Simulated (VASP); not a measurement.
Method: PBEsol GGA, VASP's PBE PAW potentials (set 64) (plane waves; VASP 6.6.1).

The input files of a VASP run:

File KPOINTS:
```
Automatic mesh
0
Gamma
9 9 9
0 0 0
```

### INCAR
```
! general
SYSTEM  = MgSe
PREC    = Accurate
ENCUT   = 500
LREAL   = .FALSE.
LASPH   = .TRUE.

! electronic loop
EDIFF   = 1E-6
NELM    = 100
ALGO    = Normal
LMAXMIX = 4

! smearing
ISMEAR  = 0
SIGMA   = 0.05

! functional
GGA     = PS

! ions
IBRION  = 2
NSW     = 40
ISIF    = 3
EDIFFG  = -0.02
PSTRESS = 200

! output
LWAVE   = .FALSE.
LCHARG  = .FALSE.
```

**POSCAR**
```
MgSe
1
    0.0000000000     2.5481978420     2.5481978420
    2.5481978420    -0.0000000000     2.5481978420
    2.5481978420     2.5481978420    -0.0000000000
Mg Se
1 1
Direct
  0.0000000000   0.0000000000   0.0000000000
  0.5000000000   0.5000000000   0.5000000000
```

POTCAR, in this order: Mg Se (PBE.64 set). Program: vasp_std.

What VASP printed:

**OSZICAR**
```
       N       E                     dE             d eps       ncg     rms          rms(c)
DAV:   1     0.230317159620E+02    0.23032E+02   -0.36568E+03   600   0.797E+02
DAV:   2    -0.715410895121E+01   -0.30186E+02   -0.28878E+02   744   0.103E+02
DAV:   3    -0.797723427100E+01   -0.82313E+00   -0.82313E+00   696   0.230E+01
DAV:   4    -0.797934618575E+01   -0.21119E-02   -0.21119E-02   888   0.134E+00
DAV:   5    -0.797934751270E+01   -0.13269E-05   -0.13269E-05   744   0.247E-02    0.343E+00
DAV:   6    -0.776929580810E+01    0.21005E+00   -0.36777E-01   576   0.305E+00    0.225E+00
DAV:   7    -0.772516308982E+01    0.44133E-01   -0.19351E-01   704   0.229E+00    0.970E-01
DAV:   8    -0.772375756623E+01    0.14055E-02   -0.47716E-03   616   0.501E-01    0.184E-01
DAV:   9    -0.772375018632E+01    0.73799E-05   -0.55015E-05   808   0.681E-02    0.107E-01
DAV:  10    -0.772375153457E+01   -0.13482E-05   -0.43366E-05   672   0.368E-02    0.281E-02
DAV:  11    -0.772375000613E+01    0.15284E-05   -0.73485E-06   632   0.147E-02    0.427E-03
DAV:  12    -0.772375003284E+01   -0.26706E-07   -0.12471E-07   360   0.298E-03
   1 F= -.35928105E+01 E0= -.35928105E+01  d E =-.359281E+01
```

**OUTCAR**
```
------------------------ aborting loop because EDIFF is reached ----------------------------------------
  FORCE on cell =-STRESS in cart. coord.  units (eV):
  Direction    XX          YY          ZZ          XY          YZ          ZX
  --------------------------------------------------------------------------------------
  Total        4.0939796      4.0939796      4.0939796     -0.0000000      0.0000000      0.0000000
  in kB      198.2105776    198.2105776    198.2105776     -0.0000000      0.0000000      0.0000000
  external PRESSURE =      -1.7894224 kB  Pullay stress =     200.0000000 kB
  volume of cell :       33.09
      direct lattice vectors                 reciprocal lattice vectors
     0.000000000  2.548197842  2.548197842    -0.196217104  0.196217104  0.196217104
     2.548197842  0.000000000  2.548197842     0.196217104 -0.196217104  0.196217104
     2.548197842  2.548197842  0.000000000     0.196217104  0.196217104 -0.196217104
 POSITION                                       TOTAL-FORCE (eV/Angst)
 -----------------------------------------------------------------------------------
      0.00000      0.00000      0.00000         0.000000     -0.000000      0.000000
      2.54820      2.54820      2.54820        -0.000000      0.000000      0.000000
 -----------------------------------------------------------------------------------
    total drift:                                0.000000      0.000000      0.000000
  FREE ENERGIE OF THE ION-ELECTRON SYSTEM (eV)
  ---------------------------------------------------
  free  energy   TOTEN  =        -7.7237500328 eV

  energy  without entropy=       -7.7237500328  energy(sigma->0) =       -7.72375003
  enthalpy is  TOTEN    =        -3.5928104839 eV   P V=        4.1309395490

 reached required accuracy - stopping structural energy minimisation
```
(Selected blocks of OUTCAR.)

The structure was generated: MgSe was put into the rock salt type (Fm-3m), which need not be its known phase. It was relaxed first under an external pressure of 20 GPa.
